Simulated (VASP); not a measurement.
# From an unnamed-code input to VASP: Na2Te (strained antifluorite)

Unnamed-code input

```yaml
crystal:
  lattice:
    - [0.2333367176, 3.662442384, 3.662442384]
    - [3.662442384, 0.2333367176, 3.662442384]
    - [3.662442384, 3.662442384, 0.2333367176]
  atoms:
    - { symbol: Te, position: [0.0, 0.0, 0.0] }
    - { symbol: Na, position: [0.2437950777, 0.2437950777, 0.2437950777] }
    - { symbol: Na, position: [0.7562049223, 0.7562049223, 0.7562049223] }
kpoints:
  mp_grid: { grid: [6, 6, 6] }
  band_path:
    path:
      - [0.0, 0.0, 0.0]
      - [0.5, 0.0, 0.5]
      - [0.625, 0.25, 0.625]
      - [0.375, 0.375, 0.75]
      - [0.5, 0.5, 0.5]
      - [0.5, 0.25, 0.75]
    npoints: 1
hamiltonian:
  xc: r2scan
scf:
  occupations: { method: fixed }
  n_extra_bands: 4
output:
  forces: true
  stress: true
  eigenvalues: true
```

Q: Translate this input to VASP.

A: 

INCAR

```
ISIF = 2
IBRION = -1
NSW = 0
METAGGA = R2SCAN
ISMEAR = 0
NBANDS = 17
NELM = 120
LCHARG = .FALSE.
LWAVE = .FALSE.
SIGMA = 0.01
PREC = Accurate
ALGO = Normal
EDIFF = 1E-7
ENCUT = 520
LASPH = .TRUE.
LREAL = .FALSE.
```

KPOINTS

```
KPOINTS created by Atomic Simulation Environment
0
Gamma
6 6 6
0 0 0
```

KPOINTS_OPT

```
special points
6
Reciprocal
0.0000000000 0.0000000000 0.0000000000 1
0.5000000000 0.0000000000 0.5000000000 1
0.6250000000 0.2500000000 0.6250000000 1
0.3750000000 0.3750000000 0.7500000000 1
0.5000000000 0.5000000000 0.5000000000 1
0.5000000000 0.2500000000 0.7500000000 1
```

POSCAR

```
Te Na
 1.0000000000000000
     0.2333367176000000    3.6624423840000002    3.6624423840000002
     3.6624423840000002    0.2333367176000000    3.6624423840000002
     3.6624423840000002    3.6624423840000002    0.2333367176000000
 Te  Na
   1   2
Cartesian
 -0.0000000000000000 -0.0000000000000000  0.0000000000000000
  1.8426571943586592  1.8426571943586592  1.8426571943586589
  5.7155642912413427  5.7155642912413427  5.7155642912413427
```

VASP ran with the recommended PBE PAW datasets (20 valence electrons in the cell). Other inputs would serve too.

```json
{"": "gap between bands v and c", "unnamed code": "2.66 eV", "VASP": "2.67 eV"}
{"": "least direct gap", "unnamed code": "2.66 eV", "VASP": "2.67 eV"}
{"": "pressure", "unnamed code": "2.0 GPa", "VASP": "2.0 GPa"}
```

Each program uses its own PAW datasets. VASP's cell holds 20 valence electrons and the unnamed code's 34. The unnamed code's stress includes a Pulay correction; VASP's doesn't.

The r2SCAN single point behind this (3 atoms in its input) needed 3.7 min on one MPI rank of Intel Xeon Platinum 8488C. Command: `mpirun -np 1 vasp_std`. The host was shared with other jobs, which can slow a run.
